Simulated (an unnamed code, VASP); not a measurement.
## Cross-check of Ba2SeO between VASP and the unnamed code

One calculation is typed for both programs; each brings its own data sets and cutoff. How far apart do they land? The cell is invented: As first built, before any earlier steps moved the atoms: it takes the MgSe structure with some of its atoms replaced by other elements, volume scaled by an estimate. It may not be a known or stable phase. The cell comes out of the VASP series on this material, whose earlier steps may have relaxed, scaled or displaced it; both programs get it as it stands.

Program: the unnamed code. Level of theory: plane waves, with VASP 6.6.1 beside it; single point at PBE, band structure at PBE and electric field gradients at PBE. Results are calculated unless marked as measured.

## Step 1: Starting point

It takes space group Pm (No. 6, monoclinic). The conventional cell has a = 4.740 Å, b = 4.439 Å, c = 6.539 Å, α = 90.00°, β = 90.64°, γ = 90.00°. Nearest to Ba lie 1 O at 2.48 Å and 4 Se at 3.26 to 3.29 Å. Nearest to Ba lie 2 O at 2.57 Å and 2 Se at 3.28 to 3.38 Å. Nearest to Se lie 6 Ba at 3.26 to 3.38 Å. O has 3 Ba at 2.48 to 2.57 Å nearest. As first built, before any earlier steps moved the atoms: sites of the MgSe structure (space group 225) filled with other elements, volume scaled by an estimate. Farther neighbours and most contacts between anions are not listed.

Structure file:

```
Ba Se O
1.0
     4.74048    0.00000    0.00000
     0.00000    4.43896    0.00000
    -0.07354    0.00000    6.53831
Ba Se O
2 1 1
Cartesian
  2.3366 2.2195 2.8576
  0.5253 0.0000 6.5047
  4.6863 0.0000 3.2805
  1.8083 2.2195 0.4384
```

## Step 2: VASP: single point, PBE

A single point gives forces, pressure and levels at one fixed geometry, so differences don't come from the geometry; what else differs is listed under the comparison.

Lines of VASP's logs that name or quote its potential files are left out.

The input, INCAR:

```
SYSTEM = Ba2SeO
PREC = Accurate
ENCUT = 520
EDIFF = 1E-06
NELM = 100
ISMEAR = 0
SIGMA = 0.05
LREAL = .FALSE.
ALGO = Normal
GGA = PE
NBANDS = 22
LORBIT = 11
LWAVE = .FALSE.
LCHARG = .TRUE.
ISIF = 2
LELF = .TRUE.
LVHAR = .TRUE.
```

The input, POSCAR:

```
Ba2SeO
1.0
    4.7404832200      0.0000000000      0.0000000000
    0.0000000000      4.4389628300      0.0000000000
   -0.0735353900      0.0000000000      6.5383073500
Ba Se O
2 1 1
Direct
    0.4996762360      0.5000000000      0.4370531020
    0.1262429400      0.0000000000      0.9948535090
    0.9963588130      0.0000000000      0.5017322050
    0.3825050120      0.5000000000      0.0670541840
```

The input, KPOINTS:

```
Automatic mesh
0
Gamma
4 5 3
0 0 0
```

The projector-augmented-wave data sets are Ba_sv, Se and O (PBE family, release 64).

Command:

```sh
$ mpirun -np 2 vasp_std
```

Numbers of over 12 decimals in the logs are rounded to 6 here.

Log:

```text
[banner, memory and clock lines left out]
running    2 mpi-ranks, on    1 nodes
 distrk:  each k-point on    2 cores,    1 groups
 distr:  one band on    1 cores,    2 groups

 POSCAR found type information on POSCAR BaSeO
 POSCAR found :  3 types and       4 ions
 LDA part: xc-table for (Slater+PW92), standard interpolation
 POSCAR, INCAR and KPOINTS ok, starting setup
 FFT: planning ... GRIDC
 FFT: planning ... GRID_SOFT
 FFT: planning ... GRID
 WAVECAR not read
 entering main loop
       N       E                     dE             d eps       ncg     rms          rms(c)
DAV:   1     0.219483044165E+03    0.21948E+03   -0.13626E+04   924   0.124E+03
DAV:   2    -0.681451282485E+01   -0.22630E+03   -0.21486E+03  1252   0.244E+02
DAV:   3    -0.244468575257E+02   -0.17632E+02   -0.17510E+02  1276   0.741E+01
DAV:   4    -0.250072931482E+02   -0.56044E+00   -0.55990E+00  1438   0.118E+01
DAV:   5    -0.250142468886E+02   -0.69537E-02   -0.69520E-02  1160   0.127E+00    0.117E+01
DAV:   6    -0.210287362431E+02    0.39855E+01   -0.22382E+01  1082   0.217E+01    0.744E+00
DAV:   7    -0.207760857583E+02    0.25265E+00   -0.24503E+00  1152   0.897E+00    0.309E+00
DAV:   8    -0.207167128562E+02    0.59373E-01   -0.31404E-01  1158   0.376E+00    0.817E-01
DAV:   9    -0.207341315097E+02   -0.17419E-01   -0.40382E-02  1290   0.118E+00    0.280E-01
DAV:  10    -0.207401739049E+02   -0.60424E-02   -0.79458E-03  1216   0.576E-01    0.178E-01
DAV:  11    -0.207414143872E+02   -0.12405E-02   -0.51480E-03  1232   0.379E-01    0.807E-02
DAV:  12    -0.207416407408E+02   -0.22635E-03   -0.88996E-04  1170   0.201E-01    0.236E-02
DAV:  13    -0.207416564600E+02   -0.15719E-04   -0.14613E-04  1176   0.663E-02    0.171E-02
DAV:  14    -0.207416656121E+02   -0.91521E-05   -0.11935E-04  1134   0.579E-02    0.173E-02
DAV:  15    -0.207416599902E+02    0.56219E-05   -0.30416E-05  1170   0.327E-02    0.273E-03
DAV:  16    -0.207416603107E+02   -0.32051E-06   -0.33615E-06   966   0.874E-03
   1 F= -.20741660E+02 E0= -.20741660E+02  d E =-.674953E-15
```

Hardware: 2 MPI ranks of Intel Xeon 6975P-C (Granite Rapids), shared host.

OUTCAR, selected parts (step 2):

```text
ion  position               nearest neighbor table
   1  0.500  0.500  0.437-   4 2.48   3 3.26   3 3.26   3 3.29   3 3.29   2 4.04   2 4.04   2 4.64
                             2 4.64   2 4.72   2 4.72
   2  0.126  0.000  0.995-   4 2.57   4 2.57   3 3.28   3 3.38   1 4.04   1 4.04   1 4.64   1 4.64
                             1 4.72   1 4.72
   3  0.996  0.000  0.502-   1 3.26   1 3.26   2 3.28   1 3.29   1 3.29   2 3.38
   4  0.383  0.500  0.067-   1 2.48   2 2.57   2 2.57

  LATTYP: Found a simple monoclinic cell.
 ALAT       =     4.7404832200
 B/A-ratio  =     0.9363945876
 C/A-ratio  =     1.3793363576
 COS(beta)  =    -0.0112461430

 Subroutine GETGRP returns: Found  2 space group operations
 (whereof  2 operations were pure point group operations)

The static configuration has the point symmetry C_1h.

 Found     21 irreducible k-points:

   k-points           NKPTS =     21   k-points in BZ     NKDIM =     21   number of bands    NBANDS=     22

   dimension x,y,z NGX =    36 NGY =   36 NGZ =   50
   dimension x,y,z NGXF=    72 NGYF=   72 NGZF=  100

   ENCUT  =  520.0 eV  38.22 Ry    6.18 a.u.   8.81  8.25 12.16*2*pi/ulx,y,z

   NELECT =      32.0000    total number of electrons

 k-points in reciprocal lattice and weights: Automatic mesh
   0.00000000  0.00000000  0.00000000       0.017
   0.25000000  0.00000000  0.00000000       0.033
   0.50000000  0.00000000  0.00000000       0.017
   0.00000000  0.20000000  0.00000000       0.033
   0.25000000  0.20000000  0.00000000       0.067
   0.50000000  0.20000000  0.00000000       0.033
   0.00000000  0.40000000  0.00000000       0.033
   0.25000000  0.40000000  0.00000000       0.067
   0.50000000  0.40000000  0.00000000       0.033
[...]
0.50000000  0.40000000  0.33333333       0.067
  -0.25000000  0.40000000  0.33333333       0.067

 average (electrostatic) potential at core
       1 -37.6277       2 -37.8325       3 -55.5695       4 -72.0732

 E-fermi :   0.9273

 k-point     1 :       0.0000    0.0000    0.0000
  band No.  band energies     occupation
    ...
     12      -0.1209      2.00000
     13      -0.0500      2.00000
     14       0.1328      2.00000
     15       0.3168      2.00000
     16       0.6662      2.00000
     17       2.7501      0.00000
     18       3.1789      0.00000
     19       5.1238      0.00000
     20       5.1267      0.00000
     21       5.3585      0.00000
    ...

 k-point     2 :       0.2500    0.0000    0.0000
  band No.  band energies     occupation
    ...
     12      -0.4530      2.00000
     13      -0.1915      2.00000
     14      -0.0518      2.00000
     15       0.1652      2.00000
     16       0.2150      2.00000
     17       3.6335      0.00000
     18       4.0096      0.00000
     19       4.6005      0.00000
     20       5.1899      0.00000
     21       5.7546      0.00000
    ...

 k-point     3 :       0.5000    0.0000    0.0000
  band No.  band energies     occupation
    ...
     12      -0.5510      2.00000
     13      -0.2490      2.00000
     14      -0.1616      2.00000
     15      -0.1388      2.00000
     16       0.1877      2.00000
     17       3.9072      0.00000
     18       5.3292      0.00000
     19       5.3747      0.00000
     20       5.5676      0.00000
     21       5.6811      0.00000
    ...

  Total       -0.0059869     -0.0086012      0.0046886      0.0000000      0.0000000      0.0010779
  in kB       -0.0697172     -0.1001615      0.0545991      0.0000000      0.0000000      0.0125522
  external PRESSURE =      -0.0384265 kB  Pullay stress =       0.0000000 kB

  energy-cutoff  :      520.00
  volume of cell :      137.58
      direct lattice vectors                 reciprocal lattice vectors
     4.740483220  0.000000000  0.000000000     0.210948959  0.000000000  0.002372512
     0.000000000  4.438962830  0.000000000     0.000000000  0.225277849  0.000000000
    -0.073535390  0.000000000  6.538307350     0.000000000  0.000000000  0.152944783

 POSITION                                       TOTAL-FORCE (eV/Angst)
 -----------------------------------------------------------------------------------
      2.33657      2.21948      2.85759         0.000092      0.000000     -0.001171
      0.52530      0.00000      6.50466        -0.004281      0.000000     -0.000864
      4.68633      0.00000      3.28048         0.000434      0.000000      0.002372
      1.80833      2.21948      0.43842         0.003754      0.000000     -0.000338
 -----------------------------------------------------------------------------------
    total drift:                                0.000131      0.000000      0.000195

  FREE ENERGIE OF THE ION-ELECTRON SYSTEM (eV)
  ---------------------------------------------------
  free  energy   TOTEN  =       -20.7416603107 eV

  energy  without entropy=      -20.7416603107  energy(sigma->0) =      -20.74166031

 total charge
# of ion       s       p       d       tot
------------------------------------------
    1        2.016   5.601   0.352   7.969
    2        2.009   5.597   0.332   7.938
    3        1.435   2.452   0.004   3.891
    4        1.566   3.351   0.000   4.917
--------------------------------------------------
tot          7.026  17.001   0.687  24.714

[... 3 further parts left out ...]
```

The run ends at a pressure of 0.00 GPa, with forces up to 0.0044 eV/Å.

## Step 3: unnamed code: single point, PBE

The unnamed code runs on its default PAW (the set named soft_2) files.

The same cell, functional, mesh and smearing now go to the unnamed code, which takes its cutoff from its data sets.

The input, input.yaml:

```yaml
crystal:
  lattice:
    - [4.74048322, 0.0, 0.0]
    - [0.0, 4.43896283, 0.0]
    - [-0.07353539, 0.0, 6.53830735]
  atoms:
    - { symbol: Ba, position: [0.499676236, 0.5, 0.437053102] }
    - { symbol: Ba, position: [0.12624294, 0.0, 0.994853509] }
    - { symbol: Se, position: [0.996358813, 0.0, 0.501732205] }
    - { symbol: O, position: [0.382505012, 0.5, 0.067054184] }
hamiltonian:
  xc: pbe
  pseudopotentials: { kind: paw }
kpoints:
  mp_grid: { grid: [4, 5, 3] }
scf:
  occupations: { method: gaussian, width: 0.05 }
  n_extra_bands: 5
output:
  forces: true
  stress: true
  eigenvalues: true
  write_density: true
  write_potential: true
  elf: true
  volumetric_format: npy
```

Command:

```sh
$ dft run input.yaml --threads 2 --pin off --max-ram 4608MiB --backend cpu --events-out ev --progress --plain --runs-dir out
```

Log:

```text
scf.n_extra_bands = 5 over 21 filled bands (N_el = 42.0): the run solves 26 bands
Engine: dft, aarch64-unknown-linux-gnu
Pseudopotentials: kind: paw
Pseudopotential: Ba, paw, valence charge 10, recommended cutoff 420 eV (normal), Ba.paw
Pseudopotential: Se, paw, valence charge 16, recommended cutoff 420 eV (normal), Se.paw
Pseudopotential: O, paw, valence charge 6, recommended cutoff 420 eV (normal), O.paw
Functional definition: PBE
  parameter kappa = 0.804
  parameter beta = 0.066725
  exchange = pbe_x(kappa = kappa, mu = beta*pi^2/3)
  correlation = pbe_c(beta = beta)
Crystal: 4 atoms, lattice volume = 137.584 Å³
Basis set: ecut = 420 eV, 2697 PW (Γ), exchange–correlation on 64×60×90 points (8 copies of the dense FFT grid, shifted against one another)
Bands: 26, of which v1, the nominal top of the filled ones, is band 21 counted from 1 (20 counted from 0)
Symmetry: 2 space group operations
Space group: Pm (ITA 6), of the structure as read, at distance tolerance 5.2e-5 Å
k-points: 21 of 60 (time reversal used)
Non-local potential: Ba, projectors of the file, l = 0: 3, l = 1: 2, l = 2: 2, l = 3: 2
Non-local potential: Se, projectors of the file, l = 0: 2, l = 1: 2, l = 2: 3, l = 3: 1
Non-local potential: O, projectors of the file, l = 0: 2, l = 1: 2, l = 2: 1
PAW form: soft (Blöchl's): semilocal exchange-correlation on the pseudo side does not see the compensation charge
PAW one-centre angular grid: Ba, 194 points (default); XC on 64 Gauss nodes
PAW one-centre angular grid: Se, 590 points (default); XC on 64 Gauss nodes
PAW one-centre angular grid: O, 110 points (default); XC on 64 Gauss nodes
Initial density: superposition of atomic densities (neutral atoms: chi_scale 0, normalization atom), corrected by the library's trained network
Initial wavefunctions: pseudopotential atomic-orbital guess
Functional: x = pbe(κ = 0.804, μ = 0.219515), c = pbe(β = 0.066725)
SCF iter   1: F=—  HF=-17941.793399 eV  |F-HF|=—  |Δ(HF+E_count)|=         —  Δρ=1.59e-3  dr2=4.12e-3  ethr=1.77e-3  ⟨swp⟩=7.9  Hψ=2977  notcnv=0
preconditioner: auto → Resta (q_TF=auto, 2.239 Å⁻¹)  ε∞=3.2  [insulator: Δε(μ)=2.139 eV  Ē_g=11.339 eV  σ=0.050 eV  W_gap=1.00  n_scr=28 (ndim 8)  ℏωp=16.8 eV  f_vac=0.108  D(μ)=0.00/eV (n_scr^D=0)  ε∞_Penn≈3.2]
SCF iter   2: F=—  HF=-17941.794290 eV  |F-HF|=—  |Δ(HF+E_count)|=   8.91e-4  Δρ=1.29e-3  dr2=2.00e-3  ethr=9.80e-6  ⟨swp⟩=2.1  Hψ=1163  notcnv=0
SCF iter   3: F=—  HF=-17941.794203 eV  |F-HF|=—  |Δ(HF+E_count)|=   8.76e-5  Δρ=4.77e-4  dr2=3.70e-4  ethr=4.77e-6  ⟨swp⟩=2.0  Hψ=819  notcnv=0
SCF iter   4: F=—  HF=-17941.794423 eV  |F-HF|=—  |Δ(HF+E_count)|=   2.20e-4  Δρ=1.38e-4  dr2=4.40e-5  ethr=8.81e-7  ⟨swp⟩=2.1  Hψ=697  notcnv=0
SCF iter   5: F=—  HF=-17941.794399 eV  |F-HF|=—  |Δ(HF+E_count)|=   2.37e-5  Δρ=4.75e-5  dr2=6.02e-6  ethr=1.05e-7  ⟨swp⟩=2.0  Hψ=966  notcnv=0
SCF iter   6: F=—  HF=-17941.794405 eV  |F-HF|=—  |Δ(HF+E_count)|=   6.04e-6  Δρ=1.75e-5  dr2=8.50e-7  ethr=1.43e-8  ⟨swp⟩=2.0  Hψ=966  notcnv=0
SCF iter   7: F=-17941.794407 eV  HF=-17941.794406 eV  |F-HF|=1.11e-7  |Δ(HF+E_count)|=   1.23e-6  Δρ=5.54e-6  dr2=7.76e-8  ethr=2.38e-10  ⟨swp⟩=12.6  Hψ=4731  notcnv=0
SCF 1 converged in 7 iterations: F = -17941.794407 eV  dr2 = 7.76e-8
  greatest PAW one-centre occupation: 1.000 electrons in one spin orbital (limit 2), on the Se atom at site 2 (counted from 0), in its partial waves of l = 2
SCF converged after 7 iterations
Free energy (F): -17941.794407 eV
Harris-Foulkes:  -17941.794406 eV  (|F-HF|=1.11e-7)
Internal energy: -17941.794407 eV  (E = F + TS)
E sigma→0 (E₀):  -17941.794407 eV
Fermi energy:    6.512566 eV
--- Per-component energies (eV) ---
  E_band       = -529.297836
  E_kinetic    = 631.185100
  E_local      = -4181.655278  (includes V_loc(G=0)·N_el)
  E_nonlocal   = -434.425217
  E_hartree    = 1904.459829
  E_xc         = -516.572199
  E_vxc        = -466.643193  (∫ρ·V_xc dr)
  E_paw        = -12519.991981  (= ΣΔE_a)
  E_vpaw       = 113.313187  (= ΣTr[D̂ρ^β])
  E_aug_tail   = 0.001797  (compensation charges beyond the density's cutoff)
  E_ewald      = -2824.796458
  E_smearing   = -0.000000  (= −TS)
  E_closure    = -0.000000  (closes the sum)
  Σ components = -17941.794407   (vs F -17941.794407, Δ=0.00e0)
--- Forces (eV/Å), atoms counted from 1 ---
  atom   1  Ba    -0.04662353     0.00000000    -0.22255907
  atom   2  Ba     0.16455831     0.00000000     0.06586901
  atom   3  Se     0.00541723     0.00000000    -0.00447718
  atom   4  O     -0.12355471    -0.00000000     0.16127971
  max |Σ_I F_I| component: 2.03e-4 eV/Å
--- Stress (GPa, compression-positive) ---
       -0.545622       0.000000      -0.237529
        0.000000      -0.979905       0.000000
       -0.237529       0.000000      -0.913954
  P = ⅓ Tr σ = -0.8132 GPa (-8.132 kbar)
--- Band table (eV; the first three rows and the last of 21) ---
  k-point 0: bands = [... 17 lower, 4.7504, 4.9329, 5.1061, 5.4460, 7.5791, 8.0216, 9.9236, 9.9588, ... 1 higher]
  k-point 1: bands = [... 17 lower, 4.6880, 4.7135, 5.1325, 5.3810, 7.8648, 8.3743, 9.4764, 10.1841, ... 1 higher]
  k-point 2: bands = [... 17 lower, 4.7213, 4.7499, 4.7950, 4.9908, 8.0457, 8.7487, 9.3796, 9.9503, ... 1 higher]
  k-point 20: bands = [... 17 lower, 4.5842, 4.7740, 4.8226, 5.0329, 8.5615, 9.2071, 9.9362, 10.3766, ... 1 higher]
```

Elapsed: 6.3 s, on 2 threads of Arm Neoverse V1, shared host; peak memory 0.39 GiB.

In the SCF lines HF is the Harris–Foulkes energy and dr2 the Hartree energy of the density residual, in eV; the loop may stop once dr2 is under the threshold and the program's other checks hold. Hψ counts applications of the Hamiltonian.

The run ends at a pressure of -0.81 GPa, with forces up to 0.23 eV/Å.

## Step 4: Side by side

Known differences besides the PAW data sets themselves: the data sets hold 42 valence electrons in the unnamed code (default PAW (the set named soft_2) files) and 32 in VASP; the cutoff is 420 eV in the unnamed code and 520 eV in VASP; VASP leaves aspherical gradient terms in its spheres out (LASPH is not set), the unnamed code keeps them. Total energies have different zeros and are not compared.

Compared:

```tsv
quantity	unnamed code	VASP	difference
pressure (GPa)	-0.81	0.00	-0.81
gap on the k mesh (eV)	2.133	2.084	+0.049
```

At this near-relaxed geometry the largest component of a force difference is 221 meV/Å. The unnamed code's pressure holds a Pulay correction of 0.09 GPa; VASP's holds none.

## Step 5: Looking for the cause

The difference is large enough to ask for its cause, so further runs change the set-up of one program at a time, as the table lists.

```tsv
run	r.m.s. force difference (meV/Å)
as above	103
The unnamed code's larger PAW set (cutoff 900 eV)	102
norm-conserving potentials (cutoff 1240 eV)	103
```

Wall times of the further runs, in the table's order: the unnamed code 16 s and the unnamed code 26 s, on 2 threads of Arm Neoverse V1, shared host.

(Continued in part 2 of 2.)

[Lines on the potential files, build, host, timing and source positions are cut from VASP's logs without a mark.]

[Logs are printed without paths, hosts, clocks, repeated set-up lines and the standing remarks that a program may print on its own settings, such as how far it seeks lower states.]

[Hosts, paths, dates, database ids (printed as entryN), source tags and the programs' standing remarks are cut or masked in the printed files.]
